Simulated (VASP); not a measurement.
Take GaN (wurtzite), without spin-orbit terms, in VASP with PAW potentials, and its band gap. mBJ is a potential without an energy functional, so only the levels count.

Task: One run gives 1.93 eV. Which level is it?
(A) revTPSS (own cell)
(B) optB88-vdW (own cell)
(C) mBJ (TB09) (PBE cell)
(D) PBE-D4 (own cell)

Result: D, PBE-D4 (own cell).  The others give 1.76 (optB88-vdW (own cell)), 1.70 (revTPSS (own cell)), 2.91 (mBJ (TB09) (PBE cell)).

Only levels that ran to the end are used. Left out are those held back, those with too coarse a band path, GW runs whose mesh misses a band edge, hybrids' fits of cells that aren't cubic and levels without matching references; a question may draw on a part of the rest.

The compound is GaN in the wurtzite structure.
